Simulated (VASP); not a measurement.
# NaLi3S2 in VASP: notebook

The runs below take NaLi3S2 through molecular dynamics, with PBE+D3(BJ).

All numbers are computed with VASP 6.6.1; they aren't measurements. Logs are shortened: lines on timing, memory, paths and dates and some standing lists are left out, and cuts for length are marked.

### Step 1. The cell of the first run

The cell holds a disordered packing, 24 atoms: a = 7.431 Å, b = 7.651 Å, c = 7.356 Å, α = 89.30°, β = 88.71°, γ = 88.82°.

### Step 2. Molecular dynamics, PBE+D3(BJ)

File INCAR:

```
  PREC = Normal
  ENCUT = 550
  EDIFF = 1E-5
  ISMEAR = -1
  SIGMA = 0.1551
  LREAL = Auto
  LASPH = True
  NELM = 120
  ALGO = Normal
  ISIF = 2
  LWAVE = False
  LCHARG = False
  GGA = PE
  IVDW = 12
  ISYM = -1
  IBRION = 0
  NSW = 40
  POTIM = 1.5
  TEBEG = 1800.0
  TEEND = 1800.0
  NELMIN = 4
  RANDOM_SEED = 93642 0 0
  MDALGO = 3
  LANGEVIN_GAMMA = 5 5 5
  GGA_COMPAT = False
  MAXMIX = 40
```

File KPOINTS:

```
explicit points
1
Reciprocal
  0.25000000   0.25000000   0.25000000 1
```

File POSCAR:

```
NaLi3S2
1.0
    7.4298500000      0.0771240000      0.0832730000
    0.0771240000      7.6507920000      0.0452550000
    0.0832730000      0.0452550000      7.3555290000
Li S Na
12 8 4
Direct
    0.1704947153      0.6716667663      0.5533362635
    0.4754995661      0.9576720266      0.4612672435
    0.5081198005      0.1436944995      0.7704323122
    0.8589684101      0.0702671757      0.4225320899
    0.0884575018      0.4111433466      0.0444696284
    0.5219080907      0.6643370224      0.5915072387
    0.0884560281      0.2933513970      0.3823546507
    0.3509328346      0.6545967723      0.1518311664
    0.8469076326      0.7680235456      0.4397679572
    0.2932874244      0.3745156243      0.6703795266
    0.0387106081      0.2099314966      0.7819003810
    0.1214061351      0.8894427745      0.0208049702
    0.1893177873      0.6115914426      0.8387247335
    0.1673290380      0.9930749352      0.3073047458
    0.5916654005      0.9856942624      0.1920002407
    0.2317578289      0.9872084079      0.7191947680
    0.8667163807      0.2841083083      0.1924593595
    0.3930669347      0.2793418320      0.9572816428
    0.8006771451      0.6846746699      0.1315913162
    0.8634127243      0.4341958883      0.5919255818
    0.8915001547      0.8794601128      0.8508735666
    0.5075417251      0.8552544202      0.9307454076
    0.6935992994      0.4173390582      0.9276535288
    0.5600902648      0.3356446332      0.3746769585
```

Potentials or basis: VASP PAW PBE potentials, release 64 (Li_sv, S, Na_pv).

The run is started by

```sh
> cat potpaw_PBE.64/Li_sv/POTCAR potpaw_PBE.64/S/POTCAR potpaw_PBE.64/Na_pv/POTCAR > POTCAR
> mpirun -np 1 vasp_std > vasp.out
```

OUTCAR:

```text
PREC = Normal
   ENCUT = 550
   EDIFF = 1E-5
   ISMEAR = -1
   LREAL = Auto
   LASPH = True
   NELM = 120
   ISIF = 2
   GGA = PE
   IVDW = 12
   ISYM = -1
   IBRION = 0
   NSW = 40
   POTIM = 1.5
   TEBEG = 1800.0
   NELMIN = 4
 IVDW          = 12

 ion  position               nearest neighbor table
   1  0.170  0.672  0.553-  13 2.15  10 2.58
   2  0.475  0.958  0.461-  15 2.15   6 2.45  14 2.59  16 2.60
   3  0.508  0.144  0.770-  18 1.91  16 2.44  10 2.47  22 2.49
   4  0.859  0.070  0.423-   9 2.32  17 2.34   7 2.45  14 2.49
   5  0.088  0.411  0.044-  17 2.19  13 2.27  11 2.52  18 2.53
   6  0.522  0.664  0.592-   2 2.45
   7  0.088  0.293  0.382-  17 2.19  14 2.43   4 2.45  20 2.49
   8  0.351  0.655  0.152-  22 2.51  13 2.65
   9  0.847  0.768  0.440-   4 2.32  19 2.40
  10  0.293  0.375  0.670-  13 2.32  18 2.35  11 2.42   3 2.47   1 2.58
  11  0.039  0.210  0.782-  16 2.25  10 2.42   5 2.52  20 2.55
  12  0.121  0.889  0.021-  21 2.14  14 2.30  16 2.46  13 2.56
  13  0.189  0.612  0.839-   1 2.15   5 2.27  10 2.32  12 2.56   8 2.65
  14  0.167  0.993  0.307-  12 2.30   7 2.43   4 2.49   2 2.59
  15  0.592  0.986  0.192-   2 2.15  22 2.28  19 2.79
  16  0.232  0.987  0.719-  11 2.25   3 2.44  12 2.46   2 2.60  22 2.77
  17  0.867  0.284  0.192-   7 2.19   5 2.19   4 2.34  23 2.55  24 2.64
  18  0.393  0.279  0.957-   3 1.91  10 2.35  23 2.49   5 2.53
  19  0.801  0.685  0.132-   9 2.40  21 2.62  23 2.70  15 2.79
  20  0.863  0.434  0.592-   7 2.49  11 2.55  23 2.75
  21  0.892  0.879  0.851-  12 2.14  19 2.62
  22  0.508  0.855  0.931-  15 2.28   3 2.49   8 2.51  16 2.77
  23  0.694  0.417  0.928-  18 2.49  17 2.55  19 2.70  20 2.75
  24  0.560  0.336  0.375-  17 2.64

IMPORTANT INFORMATION: All symmetrisations will be switched off!
NOSYMM: (Re-)initialisation of all symmetry stuff for point group C_1.

----------------------------------------------------------------------------------------

                                     Primitive cell

  volume of cell :     418.0080

  direct lattice vectors                    reciprocal lattice vectors
     7.429850000  0.077124000  0.083273000     0.134623202 -0.001348107 -0.001515794
     0.077124000  7.650792000  0.045255000    -0.001348107  0.130723679 -0.000789017
     0.083273000  0.045255000  7.355529000    -0.001515794 -0.000789017  0.135974167

  length of vectors
     7.430716892  7.651314551  7.356139563     0.134638484  0.130733011  0.135984905

  position of ions in fractional coordinates (direct lattice)
     0.170494715  0.671666766  0.553336264
     0.475499566  0.957672027  0.461267243
     0.508119800  0.143694500  0.770432312
     0.858968410  0.070267176  0.422532090
     0.088457502  0.411143347  0.044469628
     0.521908091  0.664337022  0.591507239
[... 16 lines left out ...]
     0.693599299  0.417339058  0.927653529
     0.560090265  0.335644633  0.374676958

  ion indices of the primitive-cell ions
   primitive index   ion index
                 1           1
                 2           2
                 3           3
                 4           4
                 5           5
                 6           6
[... 16 lines left out ...]
                23          23
                24          24

----------------------------------------------------------------------------------------

 KPOINTS: explicit points

Read explicit list of k-points.

 Found      1 k-points:

 Following reciprocal coordinates:
            Coordinates               Weight
  0.250000  0.250000  0.250000      1.000000
   k-points           NKPTS =      1   k-points in BZ     NKDIM =      1   number of bands    NBANDS=     69
   number of dos      NEDOS =    301   number of ions     NIONS =     24
   total plane-waves  NPLWV =  96768
   dimension x,y,z NGX =    48 NGY =   48 NGZ =   42
   dimension x,y,z NGXF=    96 NGYF=   96 NGZF=   84
   ions per type =              12   8   4
   NGX,Y,Z   is equivalent  to a cutoff of  10.74, 10.43,  9.49 a.u.
   NGXF,Y,Z  is equivalent  to a cutoff of  21.48, 20.86, 18.98 a.u.
 SYSTEM =  unknown system
   PREC   = normal    normal or accurate (medium, high low for compatibility)
   ISTART =      0    job   : 0-new  1-cont  2-samecut
   ICHARG =      2    charge: 1-file 2-atom 10-const
   ISPIN  =      1    spin polarized calculation?
   LNONCOLLINEAR =      F non collinear calculations
   LSORBIT =      F    spin-orbit coupling
   LASPH  =      T    aspherical Exc in radial PAW
   ENCUT  =  550.0 eV  40.42 Ry    6.36 a.u.  14.21 14.63 14.07*2*pi/ulx,y,z
   NELM   =    120;   NELMIN=  4; NELMDL= -5     # of ELM steps
   EDIFF  = 0.1E-04   stopping-criterion for ELM
   LREAL  =      T    real-space projection
   EDIFFG = 0.1E-03   stopping-criterion for IOM
   NSW    =     40    number of steps for IOM
   IBRION =      0    ionic relax: 0-MD 1-quasi-New 2-CG
   NFREE  =      0    steps in history (QN), initial steepest desc. (CG)
   ISIF   =      2    stress and relaxation
   ISYM   =     -1    0-nonsym 1-usesym 2-fastsym
   POTIM  = 1.5000    time-step for ionic-motion
   TEBEG  = 1800.0;   TEEND  =1800.0 temperature during run
   PSTRESS=    0.0 pullay stress
   NELECT =     112.0000    total number of electrons
   NUPDOWN=      -1.0000    fix difference up-down
   EMIN   =  10.00;   EMAX   =-10.00  energy-range for DOS
   EFERMI =   0.00;   METHOD = LEGACY
   ISMEAR =    -1;   SIGMA  =   0.16  broadening in eV -4-tet -1-fermi 0-gaus
   EFERMI_NEDOS =   21; number of points for ismear=-14 and -15
   IALGO  =     38    algorithm
   IMIX   =      4    mixing-type and parameters
     AMIX     =   0.40;   BMIX     =  1.00
     AMIX_MAG =   1.60;   BMIX_MAG =  1.00
  volume/ion in A,a.u.               =      17.42       117.54
  Fermi-wavevector in a.u.,A,eV,Ry     =   1.055405  1.994427 15.155265  1.113881
  Thomas-Fermi vector in A             =   2.190602
   LORBIT       =      0    0 simple, 1 ext, 2 COOP (PROOUT), +10 PAW based schemes
   GGA     = PE    functional components
   LHFCALC =     F    Hartree Fock is set to
   AEXX    =    0.0000 exact exchange contribution
   IVDW    =    12    specifies the selected vdW correction
   LEPSILON=     F    determine dielectric tensor
   LRPA    =     F    only Hartree local field effects (RPA)
 molecular dynamics for ions
 non-spin polarized calculation
  energy-cutoff  :      550.00
  volume of cell :      418.01
 maximum number of plane-waves:     12240
   NGX = 29   NGY = 29   NGZ = 29

--------------------------------------- Ionic step        1  -------------------------------------------

 number of electron     111.9999934 magnetization

 Free energy of the ion-electron system (eV)
  ---------------------------------------------------
  ext. energy  EPLUGINS =         0.00000000
  ---------------------------------------------------
  free energy    TOTEN  =       -72.00002036 eV

  energy without entropy =      -71.35303159  energy(sigma->0) =      -71.67652598

------------------------ aborting loop because EDIFF is reached ----------------------------------------

 Edisp (eV)   -6.12438

 E8    (eV) :    -2.5102

  FORCE on cell =-STRESS in cart. coord.  units (eV):
  Direction    XX          YY          ZZ          XY          YZ          ZX
  --------------------------------------------------------------------------------------
  -------------------------------------------------------------------------------------
  Total       2.30218     5.65407    12.44697     1.20706    -0.30228     3.64666
  in kB       8.82399    21.67141    47.70782     4.62652    -1.15862    13.97722
  external pressure =       26.07 kB  Pullay stress =        0.00 kB
[... 189 lines left out ...]
  ENERGY OF THE ELECTRON-ION-THERMOSTAT SYSTEM (eV)
  ---------------------------------------------------
% ion-electron   TOTEN  =       -77.938052  see above
  kinetic energy EKIN   =         5.216234
  kin. lattice  EKIN_LAT=         0.000000  (temperature 1681.43 K)
  nose potential ES     =         0.000000
  nose kinetic   EPS    =         0.000000
  ---------------------------------------------------
  total energy   ETOTAL =       -72.721818 eV

[... ionic steps 4 to 37 ...]

--------------------------------------- Ionic step       38  -------------------------------------------

 number of electron     112.0000013 magnetization

------------------------ aborting loop because EDIFF is reached ----------------------------------------

 Edisp (eV)   -6.13825

 E8    (eV) :    -2.5156
[... 125 lines left out ...]
  ENERGY OF THE ELECTRON-ION-THERMOSTAT SYSTEM (eV)
  ---------------------------------------------------
% ion-electron   TOTEN  =       -78.970805  see above
  kinetic energy EKIN   =         5.602440
  kin. lattice  EKIN_LAT=         0.000000  (temperature 1805.92 K)
  nose potential ES     =         0.000000
  nose kinetic   EPS    =         0.000000
  ---------------------------------------------------
  total energy   ETOTAL =       -73.368365 eV

--------------------------------------- Ionic step       40  -------------------------------------------

 number of electron     111.9999973 magnetization

 Free energy of the ion-electron system (eV)
  ---------------------------------------------------
  ext. energy  EPLUGINS =         0.00000000
  ---------------------------------------------------
  free energy    TOTEN  =       -72.73056100 eV

  energy without entropy =      -72.27642774  energy(sigma->0) =      -72.50349437

 E-fermi :   3.2241     XC(G=0):  -8.3930

 val. band max:        3.1111862164   @ k =   0.2500   0.2500   0.2500
 cond. band min:       3.3332236267   @ k =   0.2500   0.2500   0.2500
 fundamental gap:      0.2220374103
 Fermi energy:         3.2240633018

 k-point     1 :       0.2500    0.2500    0.2500
  band No.  band energies     occupation
      1     -45.0925      2.00000
      2     -44.2989      2.00000
      3     -43.8516      2.00000
      4     -43.5182      2.00000
      5     -43.5066      2.00000
      6     -43.4625      2.00000
[... 60 lines left out ...]
     67       6.5523      0.00000
     68       6.7654      0.00000
 [bands above 68 left out]

------------------------ aborting loop because EDIFF is reached ----------------------------------------

 Edisp (eV)   -6.13730

 E8    (eV) :    -2.5152

  FORCE on cell =-STRESS in cart. coord.  units (eV):
  Direction    XX          YY          ZZ          XY          YZ          ZX
  --------------------------------------------------------------------------------------
  -------------------------------------------------------------------------------------
  Total      15.00320     8.24162     9.30240    -1.01296    -4.89637    -1.29098
  in kB      57.50556    31.58918    35.65504    -3.88254   -18.76722    -4.94817
  external pressure =       41.58 kB  Pullay stress =        0.00 kB
[... 45 lines left out ...]
  ENERGY OF THE ELECTRON-ION-THERMOSTAT SYSTEM (eV)
  ---------------------------------------------------
% ion-electron   TOTEN  =       -78.867858  see above
  kinetic energy EKIN   =         5.458533
  kin. lattice  EKIN_LAT=         0.000000  (temperature 1759.54 K)
  nose potential ES     =         0.000000
  nose kinetic   EPS    =         0.000000
  ---------------------------------------------------
  total energy   ETOTAL =       -73.409325 eV
```

Run time: 6.6 min. Hardware: 1 thread of Intel Xeon 6975P-C (Granite Rapids), shared host; peak memory 0.38 GiB.

Results:

```yaml
Dispersion_energy_per_atom: -0.256 eV
```

Step by step:
```csv
step,potential energy change (eV),largest force (eV/Å),pressure (GPa),volume (Å³),temperature (K)
1,0.0000,3.6777,2.61,418.01,1785
2,0.1065,3.8287,2.72,418.01,1740
3,0.1864,3.8611,2.83,418.01,1681
4,0.2300,3.7656,2.90,418.01,1629
5,0.2147,3.5637,2.92,418.01,1584
6,0.1439,3.2278,2.90,418.01,1621
7,0.0478,2.8677,2.87,418.01,1753
8,-0.0808,2.4782,2.85,418.01,1840
9,-0.2045,2.1308,2.80,418.01,1868
10,-0.3254,2.1299,2.77,418.01,1929
11,-0.4412,2.2235,2.75,418.01,1995
12,-0.5279,2.2881,2.73,418.01,2039
13,-0.5867,2.3427,2.79,418.01,2044
14,-0.5988,2.3590,2.83,418.01,2006
15,-0.5811,2.3873,2.92,418.01,1950
16,-0.5380,2.4369,3.01,418.01,1911
17,-0.4951,2.4787,3.15,418.01,1879
18,-0.4609,2.5314,3.22,418.01,1836
19,-0.4451,2.6043,3.33,418.01,1833
20,-0.4511,2.5769,3.41,418.01,1854
21,-0.4833,2.5965,3.51,418.01,1890
22,-0.5483,2.5843,3.54,418.01,1889
23,-0.6133,2.5588,3.56,418.01,1867
24,-0.7011,2.4932,3.62,418.01,1868
25,-0.8172,2.4005,3.59,418.01,1846
26,-0.9403,2.2687,3.54,418.01,1857
27,-1.0654,2.0928,3.47,418.01,1882
28,-1.1636,1.9714,3.46,418.01,1873
29,-1.2418,1.9179,3.38,418.01,1889
30,-1.3034,1.8657,3.33,418.01,1939
31,-1.3215,1.8177,3.33,418.01,2006
32,-1.3065,1.7751,3.34,418.01,2042
33,-1.2585,1.7445,3.37,418.01,2029
34,-1.2320,1.6864,3.44,418.01,2063
35,-1.1963,1.8913,3.51,418.01,2066
36,-1.1378,2.1504,3.59,418.01,2033
37,-1.0509,2.3429,3.71,418.01,1964
38,-0.9537,2.4249,3.86,418.01,1878
39,-0.8464,2.4930,4.00,418.01,1806
40,-0.7435,2.5448,4.16,418.01,1760
```

Caveat: the cutoff is under 1.25 times the usual one of these potentials, so pressure, stress and relaxed cells hold a basis-set (Pulay) error.

### Step 3. Molecular dynamics, PBE+D3(BJ)

File INCAR:

```
SYSTEM = NaLi3S2
PREC     = Normal         ! precision mode
ENCUT    = 550            ! plane-wave cutoff, eV
EDIFF    = 1E-5           ! SCF threshold, eV
ISMEAR   = -1             ! smearing method
SIGMA    = 0.112          ! smearing width, eV
LREAL    = Auto         
LASPH    = .True.         ! aspherical terms in the spheres
NELM     = 120            ! most SCF steps
ALGO     = Normal         ! electronic algorithm
ISIF     = 2              ! what is computed and relaxed
LWAVE    = .False.        ! write WAVECAR
LCHARG   = .True.         ! write CHGCAR
GGA      = PE             ! functional
IVDW     = 12             ! dispersion correction
NBANDS   = 74             ! bands
ISYM     = -1           
IBRION   = 0              ! ionic algorithm
NSW      = 40             ! ionic steps
POTIM    = 1.5            ! step
TEBEG    = 1300.0       
TEEND    = 1300.0       
NELMIN   = 4            
RANDOM_SEED= 93643 0 0    
MDALGO   = 3            
LANGEVIN_GAMMA= 5 5 5        
GGA_COMPAT= .False.      
MAXMIX   = 40
```

KPOINTS is that of step 2.

File POSCAR:

```
NaLi3S2
1.0
    7.4298500000      0.0771240000      0.0832730000
    0.0771240000      7.6507920000      0.0452550000
    0.0832730000      0.0452550000      7.3555290000
Li S Na
12 8 4
Direct
    0.9708152586      0.0336356555      0.3819571002
    0.2283088307      0.7448362610      0.4509068417
    0.5275576010      0.0015178759      0.0609476906
    0.7156172809      0.6814599578      0.4303850367
    0.8984098464      0.3643951123      0.8687723417
    0.2573400534      0.0678346792      0.7095560178
    0.3109242218      0.4328843463      0.6691570752
    0.2412135707      0.4435897026      0.3062934198
    0.6432334095      0.9763536124      0.4728797246
    0.0035174547      0.3243229823      0.4374724067
    0.6394664225      0.2255812790      0.7506927681
    0.1501717431      0.1086680406      0.0506409264
    0.0029551922      0.5338795705      0.6038646400
    0.3512138659      0.8278556152      0.1712189643
    0.5439307651      0.8043952494      0.6548433916
    0.9831121824      0.0791290094      0.6882593926
    0.9976245550      0.3787584168      0.1472191796
    0.4117075192      0.3160904063      0.9547879264
    0.8089760818      0.9223156232      0.1438177350
    0.5810407917      0.3704910705      0.4676254033
    0.8682233545      0.7997752845      0.7810754940
    0.1662369784      0.6443349477      0.9496178920
    0.5596050919      0.6921470650      0.9602414462
    0.6877613245      0.2576159885      0.1410820920
```

Potentials or basis: VASP PAW PBE potentials, release 64 (Li_sv, S, Na_pv).

The run is started by

```sh
> cat potpaw_PBE.64/Li_sv/POTCAR potpaw_PBE.64/S/POTCAR potpaw_PBE.64/Na_pv/POTCAR > POTCAR
> mpirun -np 1 vasp_std > vasp.out
```

Run time: 6.5 min. Hardware: 1 thread of Intel Xeon 6975P-C (Granite Rapids), shared host; peak memory 0.39 GiB.

Results (log left out):

- Dispersion energy per atom: -0.253 eV

The path:
| step | potential energy change (eV) | largest force (eV/Å) | pressure (GPa) | volume (Å³) | temperature (K) |
| --- | --- | --- | --- | --- | --- |
| 1 | 0.0000 | 3.0001 | 2.21 | 418.01 | 1337 |
| 2 | -0.1259 | 2.7542 | 2.13 | 418.01 | 1384 |
| 3 | -0.2668 | 2.8939 | 2.05 | 418.01 | 1384 |
| 4 | -0.4341 | 2.9943 | 1.91 | 418.01 | 1405 |
| 5 | -0.6304 | 3.0428 | 1.78 | 418.01 | 1492 |
| 6 | -0.8362 | 3.0509 | 1.68 | 418.01 | 1609 |
| 7 | -1.0376 | 2.9560 | 1.52 | 418.01 | 1684 |
| 8 | -1.2382 | 2.7549 | 1.35 | 418.01 | 1748 |
| 9 | -1.4000 | 2.5143 | 1.23 | 418.01 | 1765 |
| 10 | -1.5241 | 2.2291 | 1.10 | 418.01 | 1771 |
| 11 | -1.6094 | 1.9612 | 1.05 | 418.01 | 1802 |
| 12 | -1.6537 | 1.9512 | 0.97 | 418.01 | 1822 |
| 13 | -1.6617 | 2.0294 | 0.94 | 418.01 | 1791 |
| 14 | -1.6549 | 1.9883 | 0.91 | 418.01 | 1773 |
| 15 | -1.6435 | 2.2214 | 0.90 | 418.01 | 1776 |
| 16 | -1.6416 | 2.4984 | 0.88 | 418.01 | 1785 |
| 17 | -1.6451 | 2.6451 | 0.86 | 418.01 | 1823 |
| 18 | -1.6494 | 2.6610 | 0.82 | 418.01 | 1829 |
| 19 | -1.6565 | 2.5432 | 0.81 | 418.01 | 1835 |
| 20 | -1.6661 | 2.2852 | 0.77 | 418.01 | 1796 |
| 21 | -1.6807 | 2.0586 | 0.77 | 418.01 | 1747 |
| 22 | -1.6937 | 1.8777 | 0.76 | 418.01 | 1767 |
| 23 | -1.7008 | 1.9739 | 0.75 | 418.01 | 1780 |
| 24 | -1.6880 | 2.0751 | 0.77 | 418.01 | 1778 |
| 25 | -1.6561 | 2.1716 | 0.85 | 418.01 | 1800 |
| 26 | -1.6183 | 2.2503 | 0.92 | 418.01 | 1817 |
| 27 | -1.5754 | 2.3030 | 0.98 | 418.01 | 1806 |
| 28 | -1.5209 | 2.3159 | 1.10 | 418.01 | 1778 |
| 29 | -1.4503 | 2.6304 | 1.23 | 418.01 | 1741 |
| 30 | -1.4115 | 3.1128 | 1.31 | 418.01 | 1740 |
| 31 | -1.3928 | 3.5668 | 1.36 | 418.01 | 1787 |
| 32 | -1.4172 | 4.0233 | 1.37 | 418.01 | 1839 |
| 33 | -1.4940 | 4.3258 | 1.36 | 418.01 | 1847 |
| 34 | -1.6147 | 4.4402 | 1.31 | 418.01 | 1865 |
| 35 | -1.8006 | 4.2849 | 1.19 | 418.01 | 1931 |
| 36 | -2.0305 | 3.9154 | 1.02 | 418.01 | 1973 |
| 37 | -2.2515 | 3.4572 | 0.89 | 418.01 | 2002 |
| 38 | -2.4420 | 2.9978 | 0.76 | 418.01 | 2029 |
| 39 | -2.5925 | 2.5180 | 0.70 | 418.01 | 2036 |
| 40 | -2.6914 | 2.3442 | 0.65 | 418.01 | 2078 |

Caveat: the cutoff is under 1.25 times the usual one of these potentials, so pressure, stress and relaxed cells hold a basis-set (Pulay) error.
